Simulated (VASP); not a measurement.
A convergence study with VASP on TaC (rock salt): one setting is varied, all else stays as given below, so the limit is that of these other settings.

```
TaC
1.0
    0.00000     2.23000     2.23000
    2.23000     0.00000     2.23000
    2.23000     2.23000     0.00000
Ta C
1 1
Cartesian
  0.00000   0.00000   0.00000
  2.23000   2.23000   2.23000
```

The numbers are results of PBE GGA, VASP's PBE PAW potentials (set 64) (plane waves; VASP), not measurements. The tightest run used: 700 eV cut-off, 20×20×20 Monkhorst-Pack mesh, first-order Methfessel-Paxton smearing of 0.10 eV, potentials Ta_pv C.

| setting | E (eV/atom) | pressure (GPa) | irreducible k-points |
|---|---|---|---|
| 1×1×1 mesh | -0.6189 | 119.58 | 1 |
| 2×2×2 mesh | -10.9324 | 8.58 | 2 |
| 3×3×3 mesh | -10.8675 | 8.35 | 4 |
| 4×4×4 mesh | -11.0568 | 5.00 | 10 |

Problem. These are the cheaper rows. Estimate the results at 20×20×20 mesh, and how far the last row shown lies from them.

Solution. 
```
quantity        tightest run  last row shown is off by
--------------  ------------  ------------------------
E (eV/atom)         -11.1015                    0.0447
pressure (GPa)          4.04                      0.96
```

VASP warned of too few bands at 3×3×3 mesh.

The compound is TaC in the rock salt structure. The cell was not relaxed at this level. The electron count is odd and the run is not spin-polarised, which forces a metal.
